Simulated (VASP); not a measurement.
Here is the system:

```
CELL_PARAMETERS angstrom
      0.00000     3.46011     3.46011
      3.46011     0.00000     3.46011
      3.46011     3.46011     0.00000
ATOMIC_POSITIONS crystal
  Sr 0.00000 0.00000 0.00000
  Cl 0.25000 0.25000 0.25000
  Cl 0.75000 0.75000 0.75000
```

These are PBEsol GGA, VASP's PBE PAW potentials (set 64) (plane waves; VASP) values and carry that method's errors. Run with 400 eV cut-off, 6×6×6 Γ-centred mesh, tetrahedra with Blöchl corrections, potentials Sr_sv Cl.

Tabulate the total density of states (states/eV per cell) against energy (eV; zero at the valence-band maximum or, without a gap, the Fermi level).

| E (eV) | DOS (states/eV) |
|---|---|
| -9.97 | 0.00 |
| -9.73 | 0.00 |
| -9.49 | 0.00 |
| -9.25 | 0.00 |
| -9.01 | 0.00 |
| -8.77 | 0.00 |
| -8.53 | 0.00 |
| -8.29 | 0.00 |
| -8.05 | 0.00 |
| -7.81 | 0.00 |
| -7.57 | 0.00 |
| -7.33 | 0.00 |
| -7.09 | 0.00 |
| -6.85 | 0.00 |
| -6.73 | 0.00 |
| -6.49 | 0.00 |
| -6.25 | 0.00 |
| -6.01 | 0.00 |
| -5.77 | 0.00 |
| -5.53 | 0.00 |
| -5.29 | 0.00 |
| -5.05 | 0.00 |
| -4.81 | 0.00 |
| -4.57 | 0.00 |
| -4.33 | 0.00 |
| -4.09 | 0.00 |
| -3.85 | 0.00 |
| -3.61 | 0.00 |
| -3.37 | 0.00 |
| -3.13 | 0.00 |
| -2.89 | 0.07 |
| -2.65 | 1.54 |
| -2.41 | 2.22 |
| -2.17 | 8.88 |
| -1.93 | 5.75 |
| -1.69 | 6.12 |
| -1.45 | 0.80 |
| -1.21 | 3.95 |
| -0.97 | 5.24 |
| -0.73 | 4.91 |
| -0.61 | 6.02 |
| -0.37 | 6.43 |
| -0.13 | 1.29 |
| 0.11 | 0.00 |
| 0.35 | 0.00 |
| 0.59 | 0.00 |
| 0.83 | 0.00 |
| 1.07 | 0.00 |
| 1.31 | 0.00 |
| 1.55 | 0.00 |
| 1.79 | 0.00 |
| 2.03 | 0.00 |
| 2.27 | 0.00 |
| 2.51 | 0.00 |
| 2.75 | 0.00 |
| 2.99 | 0.00 |
| 3.23 | 0.00 |
| 3.47 | 0.00 |
| 3.71 | 0.00 |
| 3.95 | 0.00 |
| 4.19 | 0.00 |
| 4.43 | 0.00 |
| 4.67 | 0.00 |
| 4.91 | 0.00 |
| 5.15 | 0.00 |
| 5.39 | 0.06 |
| 5.51 | 0.26 |
| 5.75 | 1.24 |
| 5.99 | 3.12 |
| 6.23 | 4.07 |
| 6.47 | 2.00 |
| 6.71 | 3.71 |
| 6.95 | 3.87 |
| 7.19 | 7.07 |
| 7.43 | 1.91 |
| 7.67 | 2.48 |
| 7.91 | 3.60 |
| 8.15 | 0.49 |
| 8.39 | 0.05 |
| 8.63 | 0.01 |
The run held only 16 bands for 24 electrons, so higher empty states are missing: the upper part of the conduction-band DOS is too low, and its fall to almost zero at the top of the table is not a real band edge.

Within 2 eV below the valence-band maximum the largest weight inside VASP's projection spheres is Cl p.

The compound is SrCl2 in the fluorite structure. It was relaxed first.
